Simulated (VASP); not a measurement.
Output of a VASP run:

### OSZICAR
```
       N       E                     dE             d eps       ncg     rms          rms(c)
DAV:   1     0.590688203561E+02    0.59069E+02   -0.61073E+03   384   0.954E+02
DAV:   2    -0.573325411656E+01   -0.64802E+02   -0.60232E+02   460   0.184E+02
DAV:   3    -0.928949611247E+01   -0.35562E+01   -0.35372E+01   556   0.403E+01
DAV:   4    -0.939805558306E+01   -0.10856E+00   -0.10850E+00   564   0.704E+00
DAV:   5    -0.939988933957E+01   -0.18338E-02   -0.18336E-02   532   0.890E-01    0.176E+01
DAV:   6    -0.927914266319E+01    0.12075E+00   -0.18640E-01   452   0.251E+00    0.106E+01
DAV:   7    -0.925973674389E+01    0.19406E-01   -0.18994E-01   552   0.288E+00    0.765E-01
DAV:   8    -0.925623326060E+01    0.35035E-02   -0.26142E-02   464   0.821E-01    0.254E-01
DAV:   9    -0.925636796466E+01   -0.13470E-03   -0.95595E-04   500   0.234E-01    0.721E-02
DAV:  10    -0.925639035874E+01   -0.22394E-04   -0.66293E-05   564   0.516E-02    0.236E-02
DAV:  11    -0.925639326767E+01   -0.29089E-05   -0.38135E-06   488   0.160E-02    0.109E-02
DAV:  12    -0.925639328107E+01   -0.13394E-07   -0.31554E-07   312   0.377E-03
   1 F= -.92563933E+01 E0= -.92563933E+01  d E =-.925639E+01
```

OUTCAR:
```
------------------------ aborting loop because EDIFF is reached ----------------------------------------
  FORCE on cell =-STRESS in cart. coord.  units (eV):
  Direction    XX          YY          ZZ          XY          YZ          ZX
  --------------------------------------------------------------------------------------
  Total        0.0046540      0.0046540      0.0046540     -0.0000000      0.0000000      0.0000000
  in kB        0.1068972      0.1068972      0.1068972     -0.0000000      0.0000000      0.0000000
  external PRESSURE =       0.1068972 kB  Pullay stress =       0.0000000 kB
  volume of cell :       69.75
      direct lattice vectors                 reciprocal lattice vectors
     0.000000000  3.267232987  3.267232987    -0.153034694  0.153034694  0.153034694
     3.267232987  0.000000000  3.267232987     0.153034694 -0.153034694  0.153034694
     3.267232987  3.267232987  0.000000000     0.153034694  0.153034694 -0.153034694
 POSITION                                       TOTAL-FORCE (eV/Angst)
 -----------------------------------------------------------------------------------
      0.00000      0.00000      0.00000         0.000000      0.000000      0.000000
      3.26723      3.26723      3.26723        -0.000000     -0.000000     -0.000000
 -----------------------------------------------------------------------------------
    total drift:                               -0.000000      0.000000      0.000000
  FREE ENERGIE OF THE ION-ELECTRON SYSTEM (eV)
  ---------------------------------------------------
  free  energy   TOTEN  =        -9.2563932811 eV

  energy  without entropy=       -9.2563932811  energy(sigma->0) =       -9.25639328

 reached required accuracy - stopping structural energy minimisation
```
(Selected blocks of OUTCAR.)

### POSCAR
```
SrTe
1
   -0.0000000000     3.2672329875     3.2672329875
    3.2672329875    -0.0000000000     3.2672329875
    3.2672329875     3.2672329875     0.0000000000
Sr Te
1 1
Direct
  0.0000000000   0.0000000000   0.0000000000
  0.5000000000   0.5000000000   0.5000000000
```

Write an INCAR and KPOINTS that could have produced this output.

This is not unique; one that fits is the input of the run itself, LDA (Ceperley-Alder, Perdew-Zunger), plane waves, VASP's LDA PAW potentials (set 64).

### KPOINTS
```
Automatic mesh
0
Gamma
6 6 6
0 0 0
```

### INCAR
```
# general
SYSTEM =SrTe
PREC   =Accurate
ENCUT  =400   # plane-wave cut-off (eV)
LREAL  =.FALSE.
LASPH  =.TRUE.   # aspherical one-centre terms

# electronic loop
EDIFF  =1E-6   # SCF stop (eV)
NELM   =100   # most electronic steps
ALGO   =Normal   # blocked Davidson
LMAXMIX=4

# smearing
ISMEAR =0   # Gaussian
SIGMA  =0.05

# ions
IBRION =2   # conjugate gradients
NSW    =60   # most ionic steps
ISIF   =3
EDIFFG =-0.01

# output
LWAVE  =.FALSE.
LCHARG =.FALSE.
```

POTCAR, in this order: Sr_sv Te (LDA.64 set). Program: vasp_std.

The structure comes from a computed database's SrTe entry (Fm-3m); how it stands against other phases isn't given here. It was relaxed first, which changed the volume by -8 %. The start is the result of an earlier pass.
